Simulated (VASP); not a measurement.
Input:

```
CELL_PARAMETERS angstrom
      2.80000     0.00000     0.00000
      0.00000     2.80000     0.00000
      0.00000     0.00000     3.67000
ATOMIC_POSITIONS crystal
  Cu 0.04286 0.01786 0.00000
  Au 0.50000 0.50000 0.50000
```

All values below come from PBE GGA, VASP's PBE PAW potentials (set 64) (plane waves; VASP). Settings: 400 eV cut-off, 10×10×8 Γ-centred mesh, first-order Methfessel-Paxton smearing of 0.10 eV, potentials Cu Au.

**Question.** The ions are relaxed. Which structure does the run end with?

**Answer.** 
```
CELL_PARAMETERS angstrom
      2.80000     0.00000     0.00000
      0.00000     2.80000     0.00000
      0.00000     0.00000     3.67000
ATOMIC_POSITIONS crystal
  Cu 0.02170 0.00859 0.00000
  Au 0.52115 0.50926 0.50000
```
Space group P4/mmm (123), at a tolerance of 0.03 Å.

**Question.** How much energy does the relaxation gain?

**Answer.** The energy (σ→0) changes by -16.0 meV/atom, in 3 ionic steps.

The compound is CuAu in the L1_0 structure. In the starting cell atoms are displaced from their ideal sites. This run relaxes the ions in a fixed cell. Symmetry was kept, so distortions that lower it aren't found.
